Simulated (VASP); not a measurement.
OSZICAR of a VASP run on ZnF₂ (rutile):

File OSZICAR:
```
       N       E                     dE             d eps       ncg     rms          rms(c)
DAV:   1     0.601006137521E+03    0.60101E+03   -0.27609E+04  1496   0.222E+03
DAV:   2     0.404525743885E+02   -0.56055E+03   -0.53936E+03  1698   0.530E+02
DAV:   3    -0.247798341641E+02   -0.65232E+02   -0.64852E+02  1698   0.191E+02
DAV:   4    -0.261935865336E+02   -0.14138E+01   -0.14120E+01  1740   0.311E+01
DAV:   5    -0.262072087245E+02   -0.13622E-01   -0.13621E-01  1705   0.293E+00    0.131E+01
DAV:   6    -0.231331726113E+02    0.30740E+01   -0.94989E+00  2438   0.506E+01    0.754E+00
DAV:   7    -0.232589094350E+02   -0.12574E+00   -0.24426E+00  1516   0.110E+01    0.491E+00
DAV:   8    -0.232875581367E+02   -0.28649E-01   -0.86070E-01  2306   0.179E+01    0.211E+00
DAV:   9    -0.232064269743E+02    0.81131E-01   -0.37262E-01  2647   0.180E+01    0.213E-01
DAV:  10    -0.232124612492E+02   -0.60343E-02   -0.54493E-02  1537   0.175E+00    0.268E-01
DAV:  11    -0.232115349547E+02    0.92629E-03   -0.40277E-03  2475   0.143E+00    0.424E-02
DAV:  12    -0.232116776204E+02   -0.14267E-03   -0.69745E-04  1572   0.235E-01    0.219E-02
DAV:  13    -0.232116737027E+02    0.39177E-05   -0.76098E-05  1843   0.285E-01    0.612E-03
DAV:  14    -0.232116749665E+02   -0.12638E-05   -0.11914E-05  1677   0.276E-02    0.465E-03
DAV:  15    -0.232116747440E+02    0.22254E-06   -0.27662E-06  2377   0.393E-02    0.180E-03
DAV:  16    -0.232116748085E+02   -0.64571E-07   -0.96435E-07  1847   0.272E-02
   1 F= -.23982635E+02 E0= -.23982635E+02  d E =-.239826E+02
       N       E                     dE             d eps       ncg     rms          rms(c)
DAV:   1    -0.232156316904E+02   -0.39569E-02   -0.74275E-01  1488   0.658E+00    0.484E-01
DAV:   2    -0.232159677113E+02   -0.33602E-03   -0.29498E-02  1761   0.148E+00    0.277E-01
DAV:   3    -0.232146440111E+02    0.13237E-02   -0.88637E-04  2129   0.437E-01    0.780E-02
DAV:   4    -0.232145792670E+02    0.64744E-04   -0.44002E-04  1870   0.198E-01    0.178E-02
DAV:   5    -0.232145834770E+02   -0.42100E-05   -0.59014E-05  1621   0.692E-02    0.930E-03
DAV:   6    -0.232145838380E+02   -0.36102E-06   -0.26053E-06  2171   0.187E-02    0.296E-03
DAV:   7    -0.232145839969E+02   -0.15888E-06   -0.31413E-07  1491   0.131E-02    0.898E-04
DAV:   8    -0.232145840004E+02   -0.35843E-08   -0.22447E-07  1095   0.649E-03
   2 F= -.23985293E+02 E0= -.23985293E+02  d E =-.265888E-02
       N       E                     dE             d eps       ncg     rms          rms(c)
DAV:   1    -0.232287803610E+02   -0.14196E-01   -0.67052E+00  1488   0.198E+01    0.146E+00
DAV:   2    -0.232316985862E+02   -0.29182E-02   -0.26620E-01  1768   0.455E+00    0.833E-01
DAV:   3    -0.232198354466E+02    0.11863E-01   -0.84419E-03  2067   0.148E+00    0.246E-01
DAV:   4    -0.232191666259E+02    0.66882E-03   -0.40932E-03  1941   0.695E-01    0.540E-02
DAV:   5    -0.232192111883E+02   -0.44562E-04   -0.60866E-04  1622   0.221E-01    0.328E-02
DAV:   6    -0.232192145153E+02   -0.33270E-05   -0.31603E-05  2014   0.861E-02    0.158E-02
DAV:   7    -0.232192164340E+02   -0.19188E-05   -0.10392E-05  1944   0.947E-02    0.384E-03
DAV:   8    -0.232192164279E+02    0.61818E-08   -0.41257E-06  1637   0.321E-02    0.204E-03
DAV:   9    -0.232192165264E+02   -0.98520E-07   -0.32477E-07  1532   0.107E-02
   3 F= -.23989210E+02 E0= -.23989210E+02  d E =-.657589E-02
```

Q: Which electronic solver shows in the log?

A: It is blocked Davidson (ALGO = Normal, or the opening steps of other solvers). The INCAR had ALGO = Normal.

Q: Can the final energy be trusted as converged?

A: The run converged. It stopped with EDIFF = 1E-7, NELM = 100, NSW = 30 and EDIFFG = -0.01 after 3 ionic steps (PBE GGA with D4 dispersion, plane waves, VASP's PBE PAW potentials (set 64)).

The compound is ZnF2 in the rutile structure. This cell is one point of a volume scan, at 1.06 of the reference volume. Symmetry was kept, so distortions that lower it aren't found.
